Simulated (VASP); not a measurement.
Calculation: PBE GGA, VASP's PBE PAW potentials (set 64) (plane waves; VASP).

VASP input:

File POSCAR:
```
MnAs
5.757390
  0.3312688562  -0.5455058629   0.0000000000
  0.3312688562   0.5455058629   0.0000000000
  0.0000000000   0.0000000000   1.0000000000
Mn As
2 2
Cartesian
  0.0000000000   0.0000000000   0.5000000000
  0.0000000000   0.0000000000   0.0000000000
  0.3312688562   0.1818356513   0.2500000000
  0.3488883841  -0.1818356513   0.7500000000
```

### KPOINTS
```
Automatic mesh
0
Gamma
9 9 5
0 0 0
```

**INCAR**
```
# general
SYSTEM   =  MnAs
PREC     =  Low
ENCUT    =  400
LREAL    =  .FALSE.
LASPH    =  .TRUE.

# electronic loop
EDIFF    =  1E-6
NELM     =  100
ALGO     =  Normal
LMAXMIX  =  4

# smearing
ISMEAR   =  1
SIGMA    =  0.1

# functional
GGA      =  PE

# spin
ISPIN    =  2
MAGMOM   =  3.6 3.6 0.0 0.0

# ions
ISIF     =  2

# output
LWAVE    =  .FALSE.
LCHARG   =  .FALSE.
LORBIT   =  10
```

POTCAR, in this order: Mn_pv As (PBE.64 set). Program: vasp_std.

Problem. What will the output report for the number of irreducible k-points (NKPTS), number of bands (NBANDS), largest plane-wave count, number of space-group operations, FFT grid (NGX, NGY, NGZ)?

Solution. 
```yaml
number of irreducible k-points (NKPTS): 123
number of bands (NBANDS): 26
largest_plane_wave_count: 1270
number_of_space_group_operations: 2
FFT grid (NGX, NGY, NGZ): 18 × 18 × 28
```

The compound is MnAs in the NiAs type structure. The cell was not relaxed at this level, atoms are displaced from their ideal sites. The run is one of a series of settings (PREC = Low against the base run), some of them coarse on purpose.
